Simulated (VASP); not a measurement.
Method: PBE GGA + U (Dudarev), VASP's PBE PAW potentials (set 64) (plane waves; VASP 6.6.1).

A VASP calculation is set up with these files.

File KPOINTS:
```
K-points
0
G
  8 8 10
0 0 0
```

INCAR:
```
! general
SYSTEM    = CrO2
PREC      = Accurate
ENCUT     = 520   ! plane-wave cut-off (eV)
LREAL     = .FALSE.   ! projection in real space or not
LASPH     = .TRUE.

! electronic loop
EDIFF     = 1E-6
NELM      = 100
ALGO      = Normal
LMAXMIX   = 4

! smearing
ISMEAR    = 0   ! Gaussian
SIGMA     = 0.05

! functional
GGA       = PE

! spin
ISPIN     = 2   ! spin-polarised

! DFT+U
LDAU      = .TRUE.
LDAUTYPE  = 2   ! Dudarev
LDAUL     = 2 -1
LDAUU     = 3.7 0
LDAUJ     = 0 0
LDAUPRINT = 1

! ions
ISIF      = 2   ! forces and stress, cell fixed

! output
LWAVE     = .FALSE.
LCHARG    = .FALSE.
LORBIT    = 11
```

**POSCAR**
```
CrO2
1
    4.4814245750     0.0000000000     0.0000000000
    0.0000000000     4.4814245750     0.0000000000
    0.0000000000     0.0000000000     2.9807296394
Cr O
2 4
Direct
  0.0000000000   0.0000000000   0.5000000000
  0.5000000000   0.5000000000   0.0000000000
  0.1984371717   0.1984371717   0.0000000000
  0.8015628283   0.8015628283   0.0000000000
  0.3015628283   0.6984371717   0.5000000000
  0.6984371717   0.3015628283   0.5000000000
```

POTCAR, in this order: Cr_pv O (PBE.64 set). Program: vasp_std. The INCAR's line for the spin-polarised start is left out here.

Output

File OSZICAR:
```
       N       E                     dE             d eps       ncg     rms          rms(c)
DAV:   1     0.613877614191E+03    0.61388E+03   -0.27127E+04 11176   0.173E+03
DAV:   2     0.479382768116E+01   -0.60908E+03   -0.56706E+03 12349   0.511E+02
DAV:   3    -0.577598187802E+02   -0.62554E+02   -0.60824E+02 12538   0.166E+02
DAV:   4    -0.592196651166E+02   -0.14598E+01   -0.14350E+01 13567   0.251E+01
DAV:   5    -0.592510097961E+02   -0.31345E-01   -0.31321E-01 13540   0.369E+00    0.385E+01
DAV:   6    -0.507414893553E+02    0.85095E+01   -0.12781E+02 12737   0.979E+01    0.361E+01
DAV:   7    -0.453706385943E+02    0.53709E+01   -0.68908E+01 13448   0.838E+01    0.168E+01
DAV:   8    -0.445251271656E+02    0.84551E+00   -0.42629E+00 12851   0.179E+01    0.709E+00
DAV:   9    -0.443492461114E+02    0.17588E+00   -0.17975E+00 14620   0.143E+01    0.361E+00
DAV:  10    -0.443629488988E+02   -0.13703E-01   -0.55480E-01 13893   0.644E+00    0.171E+00
DAV:  11    -0.443702410126E+02   -0.72921E-02   -0.34971E-02 14363   0.130E+00    0.116E+00
DAV:  12    -0.443678601310E+02    0.23809E-02   -0.46351E-03 14610   0.694E-01    0.657E-01
DAV:  13    -0.443673188135E+02    0.54132E-03   -0.61779E-03 15417   0.738E-01    0.267E-01
DAV:  14    -0.443672754277E+02    0.43386E-04   -0.65441E-04 14404   0.256E-01    0.837E-02
DAV:  15    -0.443673026473E+02   -0.27220E-04   -0.76733E-05 14720   0.625E-02    0.493E-02
DAV:  16    -0.443673274924E+02   -0.24845E-04   -0.49101E-05 14227   0.495E-02    0.446E-02
DAV:  17    -0.443673213860E+02    0.61064E-05   -0.24752E-05 14660   0.551E-02    0.142E-02
DAV:  18    -0.443673221693E+02   -0.78336E-06   -0.82830E-06 13483   0.283E-02
   1 F= -.44367322E+02 E0= -.44366944E+02  d E =-.755901E-03  mag=     4.0000
```

File OUTCAR:
```
------------------------ aborting loop because EDIFF is reached ----------------------------------------
  FORCE on cell =-STRESS in cart. coord.  units (eV):
  Direction    XX          YY          ZZ          XY          YZ          ZX
  --------------------------------------------------------------------------------------
  Total        0.0257131      0.0257131      0.0845394      0.0000000      0.0000000      0.0000000
  in kB        0.6881934      0.6881934      2.2626382      0.0000000      0.0000000      0.0000000
  external PRESSURE =       1.2130084 kB  Pullay stress =       0.0000000 kB
  volume of cell :       59.86
      direct lattice vectors                 reciprocal lattice vectors
     4.481424575  0.000000000  0.000000000     0.223143329  0.000000000  0.000000000
     0.000000000  4.481424575  0.000000000     0.000000000  0.223143329  0.000000000
     0.000000000  0.000000000  2.980729639     0.000000000  0.000000000  0.335488327
 POSITION                                       TOTAL-FORCE (eV/Angst)
 -----------------------------------------------------------------------------------
      0.00000      0.00000      1.49036         0.000000      0.000000      0.000000
      2.24071      2.24071      0.00000         0.000000      0.000000      0.000000
      0.88928      0.88928      0.00000        -0.008271     -0.008271     -0.000000
      3.59214      3.59214      0.00000         0.008271      0.008271      0.000000
      1.35143      3.12999      1.49036         0.008271     -0.008271     -0.000000
      3.12999      1.35143      1.49036        -0.008271      0.008271      0.000000
 -----------------------------------------------------------------------------------
    total drift:                                0.000000      0.000000      0.000000
  FREE ENERGIE OF THE ION-ELECTRON SYSTEM (eV)
  ---------------------------------------------------
  free  energy   TOTEN  =       -44.3673221693 eV

  energy  without entropy=      -44.3665662685  energy(sigma->0) =      -44.36694422

 total charge

# of ion       s       p       d       tot
------------------------------------------
    1        0.353   6.429   3.916  10.698
    2        0.353   6.429   3.916  10.698
    3        1.570   3.451   0.000   5.021
    4        1.570   3.451   0.000   5.021
    5        1.570   3.451   0.000   5.021
    6        1.570   3.451   0.000   5.021
--------------------------------------------------
tot          6.987  26.662   7.831  41.480

 magnetization (x)

# of ion       s       p       d       tot
------------------------------------------
    1        0.029   0.035   2.387   2.450
    2        0.029   0.035   2.387   2.450
    3       -0.006  -0.213   0.000  -0.219
    4       -0.006  -0.213   0.000  -0.219
    5       -0.006  -0.213   0.000  -0.219
    6       -0.006  -0.213   0.000  -0.219
--------------------------------------------------
tot          0.032  -0.783   4.774   4.023
```
(Selected blocks of OUTCAR.)

The run has a spin-polarised start. Other spin orders were not tried in this run.

The structure comes from a computed database's CrO2 entry (P4_2/mnm); how it stands against other phases isn't given here. It was relaxed first, which changed the volume by +6 %. The solution is gapless, as expected for rutile CrO2, a half-metallic ferromagnet.
